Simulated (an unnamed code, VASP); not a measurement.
# Cross-check of HfSnS4 (1T-HfS2 under 1T-SnS2, AC) between VASP and the unnamed code

Aim: how closely do two programs agree when they are given the same cell, functional and k mesh? Of the first pair: The structure shown is the start of the unnamed-code relaxation below; VASP solves that cell, so the two are compared at the walk's first step.

Main program and level: unnamed code; plane waves, with VASP 6.6.1 beside it; PBE with D3(BJ).

## (1) Set-up

The cell holds 6 atoms: 4 S, 1 Hf and 1 Sn. Its edges and angles: a = 3.670 Å, b = 3.670 Å, c = 39.855 Å, α = 90.0°, β = 90.0°, γ = 120.0°. Vacuum lies along c. The height across the vacuum is the one that the program set for its solve, not the one typed.

## (2) the unnamed code: relaxation, PBE with D3(BJ)

The unnamed code runs on its default PAW (the set named soft_2) files.

The two programs are compared at the cell with which this relaxation starts, whose forces are those of its first step.

The input, input.yaml:

```yaml
crystal:
  lattice:
    - [3.67, 0.0, 0.0]
    - [-1.835, 3.1783132319, 0.0]
    - [0.0, 0.0, 26.0273260334]
  atoms:
    - { symbol: S, position: [0.6666666667, 0.3333333333, 0.34579042] }
    - { symbol: Hf, position: [0.0, 0.0, 0.4074978575] }
    - { symbol: S, position: [0.3333333333, 0.6666666667, 0.469205295] }
    - { symbol: S, position: [0.3333333333, 0.6666666667, 0.5844687684] }
    - { symbol: Sn, position: [0.6666666667, 0.3333333333, 0.6193391742] }
    - { symbol: S, position: [0.0, 0.0, 0.65420958] }
  periodic: [true, true, false]
kpoints:
  mp_grid: { grid: [12, 12, 1] }
hamiltonian:
  xc: pbe
  dispersion: d3bj
scf:
  occupations: { method: fermi_dirac, width: 0.05 }
  convergence: { dr2_threshold: 1.0e-09 }
relax:
  f_tol: 0.004
  max_steps: 90
  cell: {}
output:
  write_potential: true
  write_density: true
  volumetric_format: npy
```

Run with:

```bash
$ dft run input.yaml --threads 4 --pin off --max-ram 6144MiB --backend cpu --events-out ev --progress --plain --runs-dir out
```

Numbers of over 12 decimals in the logs are rounded to 6 here.

What it wrote:

```text
Warning: crystal.periodic: the lattice vector that does not repeat stood 0.000° off the slab's normal, 26.027 Å along it as the deck builds it. The run solves the slab on a vector along the normal, 39.855 Å long, with every atom where it was (on the deck's vector they left 18.00 Å outside them, and the widest stretch free of ions among them is 3.00 Å). A fractional position that the run reports is one of the run's ce [...]
Warning: relax.cell: scf.convergence.dr2_threshold = 1e-9 eV is looser than the 1.84624198929e-10 eV advised for a relaxation that steers and ends on the stress (1e-10 eV for each atom of the cell: 6, times the square of relax.cell.stress_2d_tol = 0.05 N/m over 18.0 Å (the atoms' height at the walk's start and 5 Å past either face), 2.774e-2 GPa, over a crystal's default 0.05). What an SCF threshold leaves in a stress goes as its square root, and in the free energy as the threshold itself, and one threshold admits the most on a small cell: [figures from the program's tests cut] Set scf.convergence.dr2_threshold to 1.84624198929e-10 eV or tighter. [rest of the remark cut]
crystal.periodic: the lattice vector that does not repeat stood 0.000° off the slab's normal, 26.027 Å along it as the deck builds it. The run solves the slab on a vector along the normal, 39.855 Å long, with every atom where it was (on the deck's vector they left 18.00 Å outside them, and the widest stretch free of ions among them is 3.00 Å). A fractional position that the run reports is one of the run's cell, which [...]
Engine: dft, aarch64-unknown-linux-gnu
Pseudopotentials: kind: paw
Pseudopotential: S, paw, valence charge 6, recommended cutoff 420 eV (normal), S.paw
Pseudopotential: Hf, paw, valence charge 26, recommended cutoff 420 eV (normal), Hf.paw
Pseudopotential: Sn, paw, valence charge 14, recommended cutoff 420 eV (normal), Sn.paw
Functional definition: PBE
  parameter kappa = 0.804
  parameter beta = 0.066725
  exchange = pbe_x(kappa = kappa, mu = beta*pi^2/3)
  correlation = pbe_c(beta = beta)
Crystal: 6 atoms, lattice volume = 464.881 Å³
[...]
Crystal: 6 atoms, lattice volume = 456.669 Å³
iter 1 solved again at ethr=1.07e-6 eV; its pass at ethr=3.10e-3 eV (dr2=6.87e-4 eV) is discarded
SCF iter   1: F=—  HF=-25361.207175 eV  |F-HF|=—  |Δ(HF+E_count)|=         —  Δρ=4.28e-4  dr2=7.29e-4  ethr=1.07e-6  ⟨swp⟩=4.0  Hψ=4810  notcnv=0
preconditioner: auto → Resta (q_TF=auto, 1.966 Å⁻¹)  ε∞=1.9  [insulator: Δε(μ)=1.130 eV  Ē_g=13.451 eV  σ=0.050 eV  W_gap=1.00  n_scr=24 (ndim 8)  ℏωp=13.0 eV  f_vac=0.682  D(μ)=0.00/eV (n_scr^D=0)  ε∞_Penn≈1.9  vacuum switching on, ρ_ref=1.3e-2 e/Å³]
SCF iter   2: F=—  HF=-25361.207084 eV  |F-HF|=—  |Δ(HF+E_count)|=   9.08e-5  Δρ=2.06e-4  dr2=3.18e-4  ethr=1.07e-6  ⟨swp⟩=2.3  Hψ=999  notcnv=0
SCF iter   3: F=—  HF=-25361.207088 eV  |F-HF|=—  |Δ(HF+E_count)|=   3.84e-6  Δρ=1.58e-4  dr2=3.40e-4  ethr=4.97e-7  ⟨swp⟩=3.1  Hψ=1398  notcnv=0
SCF iter   4: F=—  HF=-25361.207056 eV  |F-HF|=—  |Δ(HF+E_count)|=   3.21e-5  Δρ=4.14e-5  dr2=2.19e-5  ethr=4.97e-7  ⟨swp⟩=2.5  Hψ=957  notcnv=0
SCF iter   5: F=—  HF=-25361.207024 eV  |F-HF|=—  |Δ(HF+E_count)|=   3.16e-5  Δρ=1.70e-5  dr2=7.96e-7  ethr=3.43e-8  ⟨swp⟩=3.2  Hψ=1379  notcnv=0
SCF iter   6: F=—  HF=-25361.207067 eV  |F-HF|=—  |Δ(HF+E_count)|=   4.34e-5  Δρ=5.37e-6  dr2=2.04e-7  ethr=1.24e-9  ⟨swp⟩=3.2  Hψ=1644  notcnv=0
SCF iter   7: F=—  HF=-25361.207068 eV  |F-HF|=—  |Δ(HF+E_count)|=   3.79e-8  Δρ=3.61e-6  dr2=3.04e-7  ethr=3.19e-10  ⟨swp⟩=3.3  Hψ=1406  notcnv=0
SCF iter   8: F=—  HF=-25361.207067 eV  |F-HF|=—  |Δ(HF+E_count)|=   2.58e-8  Δρ=1.44e-6  dr2=6.36e-9  ethr=3.19e-10  ⟨swp⟩=2.3  Hψ=885  notcnv=0
SCF iter   9: F=-25361.207067 eV  HF=-25361.207067 eV  |F-HF|=4.07e-10  |Δ(HF+E_count)|=   3.07e-9  Δρ=4.91e-7  dr2=9.97e-10  ethr=1.56e-12  ⟨swp⟩=11.4  Hψ=7412  notcnv=0
SCF 8 converged in 9 iterations: F = -25361.207067 eV  dr2 = 9.97e-10
  Residual-converged pass: ⟨swp⟩=1.1  Hψ=818  notcnv=0  max |occ|·‖R‖ = 7.1e-9 eV (tolerance 1.0e-8 eV)  dr2=9.97e-10  dr2_onsite=7.95e-11  max |Δocc| = 2.3e-18
relax step   8: F+E_penalty+E_count = -25361.20706748 eV  Δ(F+E_penalty+E_count) = -3.934e-4 eV  max|allowed force component| = 1.392e-3 eV/Å  Δτ_max = 0.0137 Å  P = +0.005 N/m  Ω = 456.669 Å³  energy of the carried Pulay correction = +9.301e-4 eV  fix = [c, alpha, beta]  reactions: c +0.000 N/m  (9 SCF iters, accepted)
Initial wavefunctions: pseudopotential atomic-orbital guess (no wavefunctions were taken with the density)
iter 1 solved again at ethr=3.40e-7 eV; its pass at ethr=3.10e-3 eV (dr2=2.18e-4 eV) is discarded
SCF iter   1: F=—  HF=-25361.206579 eV  |F-HF|=—  |Δ(HF+E_count)|=         —  Δρ=9.27e-6  dr2=6.83e-8  ethr=3.40e-7  ⟨swp⟩=5.7  Hψ=8854  notcnv=0
eigensolver tolerance schedule: the retry pair's looser diagonalisation over-reported the residual by 3184.30 of it (diagonalisation noise at 0.54 of the residual, at the tolerance the schedule requests for it); recorded, not acted on — ethr = c·dr2/N_el stays at c = 1.0e-1
preconditioner: auto → Resta (q_TF=auto, 1.966 Å⁻¹)  ε∞=1.9  [insulator: Δε(μ)=1.134 eV  Ē_g=13.450 eV  σ=0.050 eV  W_gap=1.00  n_scr=24 (ndim 8)  ℏωp=13.0 eV  f_vac=0.682  D(μ)=0.00/eV (n_scr^D=0)  ε∞_Penn≈1.9  vacuum switching on, ρ_ref=1.3e-2 e/Å³]
SCF iter   2: F=—  HF=-25361.206594 eV  |F-HF|=—  |Δ(HF+E_count)|=   1.47e-5  Δρ=5.27e-6  dr2=6.06e-8  ethr=1.07e-10  ⟨swp⟩=5.8  Hψ=2961  notcnv=0
SCF iter   3: F=—  HF=-25361.206594 eV  |F-HF|=—  |Δ(HF+E_count)|=   1.26e-8  Δρ=2.87e-6  dr2=2.81e-8  ethr=9.46e-11  ⟨swp⟩=2.2  Hψ=1356  notcnv=0
SCF iter   4: F=—  HF=-25361.206594 eV  |F-HF|=—  |Δ(HF+E_count)|=   1.26e-8  Δρ=1.56e-6  dr2=3.15e-8  ethr=4.39e-11  ⟨swp⟩=3.1  Hψ=1302  notcnv=0
SCF iter   5: F=—  HF=-25361.206594 eV  |F-HF|=—  |Δ(HF+E_count)|=  4.29e-10  Δρ=8.16e-7  dr2=6.23e-9  ethr=4.39e-11  ⟨swp⟩=1.9  Hψ=884  notcnv=0
SCF iter   6: F=-25361.206594 eV  HF=-25361.206594 eV  |F-HF|=6.18e-11  |Δ(HF+E_count)|=  5.60e-10  Δρ=2.77e-7  dr2=2.69e-10  ethr=1.56e-12  ⟨swp⟩=14.5  Hψ=7047  notcnv=0
SCF 9 converged in 6 iterations: F = -25361.206594 eV  dr2 = 2.69e-10
relax step   9: F+E_penalty+E_count = -25361.20659377 eV  Δ(F+E_penalty+E_count) = +4.737e-4 eV  max|allowed force component| = 1.197e-3 eV/Å  Δτ_max = 0.0000 Å  P = -0.031 N/m  Ω = 456.669 Å³  fix = [c, alpha, beta]  reactions: c -0.000 N/m  stress off target by 3.06e-2 N/m on what of the cell is left free  SCF on the basis re-selected at this cell (its energy is not comparable with the rows above)  (6 SCF iters)
basis re-selected at this cell: Δ(F+E_penalty+E_count) = +4.737e-4 eV, ΔP = -0.036 N/m vs the last step (what re-selecting the basis moved, of the pressure what is left beyond the Pulay correction that the steps carried, after the strain that the cell walked since its last selection, with what the two solves' SCF thresholds leave and, on support functions, any second-order correction that the steps lacked; it is no m [...]
SCF converged after 6 iterations
Free energy (F): -25361.206594 eV
Harris-Foulkes:  -25361.206594 eV  (|F-HF|=6.18e-11)
Internal energy: -25361.206593 eV  (E = F + TS)
E sigma→0 (E₀):  -25361.206593 eV
Entropy (-TS):   -0.000001 eV (-0.000 meV/atom)
Fermi energy:    -5.796720 eV
--- Per-component energies (eV) ---
  E_band       = -1249.341831
  E_kinetic    = 1034.450921
  E_local      = -209808.345049  (includes V_loc(G=0)·N_el)
  E_nonlocal   = -1159.867588
  E_hartree    = 104176.655075
  E_xc         = -1068.545578
  E_vxc        = -709.147893  (∫ρ·V_xc dr)
  E_paw        = -13470.666623  (= ΣΔE_a)
  E_vpaw       = 1040.253640  (= ΣTr[D̂ρ^β])
  E_aug_tail   = 0.000005  (compensation charges beyond the density's cutoff)
  E_ewald      = 94936.686378
  E_disp       = -1.574134  (pairwise vdW)
  E_smearing   = -0.000001  (= −TS)
  E_closure    = 0.000000  (closes the sum)
  Σ components = -25361.206594   (vs F -25361.206594, Δ=0.00e0)
--- Forces (eV/Å), atoms counted from 1 ---
  atom   1  S      0.00000000     0.00000000    -0.00089416
  atom   2  Hf     0.00000000    -0.00000000     0.00020215
  atom   3  S      0.00000000    -0.00000000    -0.00118962
  atom   4  S      0.00000000    -0.00000000     0.00119737
  atom   5  Sn    -0.00000000    -0.00000000    -0.00006820
  atom   6  S      0.00000000     0.00000000     0.00075516
  max |Σ_I F_I| component: 2.70e-6 eV/Å
--- 2D stress c σ (N/m, compression-positive) ---
       -0.030553      -0.000000       0.000000
       -0.000000      -0.030553       0.000000
        0.000000       0.000000      -0.000000
  P = ½ c Tr σ = -0.0306 N/m
--- Band table (eV; the first three rows and the last of 19) ---
  k-point 0: bands = ["-68.2583", "-36.9397", "-36.8283", "-36.8283", "-27.5769", "-27.5769", "-27.5296", "-27.5041", "-27.5041", "-20.2992", "-19.1809", "-18.5551", "-18.3952", "-18.2181", "-18.1980", "-18.1980", "-18.1907", "-18.1907", "-18.1773", "-17.5784", "-11.8194", "-10.3988", "-8.9734", "-8.9734", "-7.8846", "-7.2277", "-7.2277", "-7.0341", "-6.8470", "-6.8470", "-6.3506", "-6.3506", "-4.2743", "-4.2743", "-4.2342", "-3.4740", "-2.8560", "-1.2598", "-1.2598"]
  k-point 1: bands = ["-68.2579", "-36.9372", "-36.8413", "-36.8312", "-27.5808", "-27.5722", "-27.5264", "-27.5075", "-27.5042", "-20.2212", "-19.1053", "-18.4976", "-18.3872", "-18.2174", "-18.1971", "-18.1941", "-18.1910", "-18.1908", "-18.1789", "-17.5902", "-11.8268", "-10.3147", "-9.1515", "-8.9310", "-7.8642", "-7.7575", "-7.4535", "-7.1657", "-6.9043", "-6.8408", "-6.7859", "-6.5482", "-4.2488", "-4.0240", "-3.9502", "-3.3100", "-2.4488", "-1.4065", "-1.0889"]
  k-point 2: bands = ["-68.2567", "-36.9304", "-36.8764", "-36.8392", "-27.5931", "-27.5605", "-27.5200", "-27.5127", "-27.5034", "-19.9912", "-18.8978", "-18.3770", "-18.3251", "-18.2156", "-18.1946", "-18.1941", "-18.1914", "-18.1828", "-18.1754", "-17.6231", "-11.8994", "-10.0932", "-9.4664", "-8.8721", "-8.8267", "-7.9071", "-7.8766", "-7.8282", "-7.6467", "-6.9337", "-6.7725", "-6.7056", "-4.3986", "-3.7554", "-3.5074", "-2.9781", "-1.9998", "-1.4262", "-1.0090"]
  k-point 18: bands = ["-68.2512", "-36.9594", "-36.9592", "-36.8977", "-27.5955", "-27.5952", "-27.5079", "-27.5079", "-27.4772", "-18.2907", "-18.2814", "-18.2068", "-18.2028", "-18.1985", "-18.1985", "-18.1817", "-17.9261", "-17.8913", "-17.6371", "-17.6115", "-13.6893", "-10.4004", "-10.3916", "-10.0698", "-9.9969", "-9.7768", "-9.7466", "-8.3495", "-8.1790", "-8.1271", "-7.4931", "-7.3602", "-4.1543", "-3.5522", "-2.7078", "-2.7063", "-0.7765", "-0.7172", "-0.4729"]
  the weakly bound empty levels are not read free of the cell's end (no_gap_told)
--- Relaxed structure (8 steps of the walk, 8 accepted, 1 SCFs on fresh bases) ---
  F+E_penalty+E_count = -25361.20659377 eV   max|allowed force component| = 1.197e-3 eV/Å   (the final SCF, on the basis selected at the relaxed cell)
  cell:  # Å, volume = 456.6691 Å³
    - [3.637441, 0, 0]
    - [-1.818721, 3.150117, 0]
    - [0, 0, 39.854652]
  atoms:
    - { symbol: S, position: [0.666667, 0.333333, 0.218250] }
    - { symbol: Hf, position: [0, 0, 0.254540] }
    - { symbol: S, position: [0.333333, 0.666667, 0.290753] }
    - { symbol: S, position: [0.333333, 0.666667, 0.378613] }
    - { symbol: Sn, position: [0.666667, 0.333333, 0.416060] }
    - { symbol: S, position: [0, 0, 0.453531] }
```

It took 99 s on 4 threads of Arm Neoverse V2, shared host.

The column dr2 measures how far the density is from self-consistency, as an energy; F and HF (Harris–Foulkes) agree once it is small.

(Continued in part 2 of 2.)

[Lines on the potential files, build, host, timing and source positions are cut from VASP's logs without a mark.]

[Logs are printed without paths, hosts, clocks, repeated set-up lines and the standing remarks that a program may print on its own settings, such as how far it seeks lower states.]

[Hosts, paths, dates, database ids (printed as entryN), source tags and the programs' standing remarks are cut or masked in the printed files.]

[VASP runs that did not converge can be left out without a line of their own.]
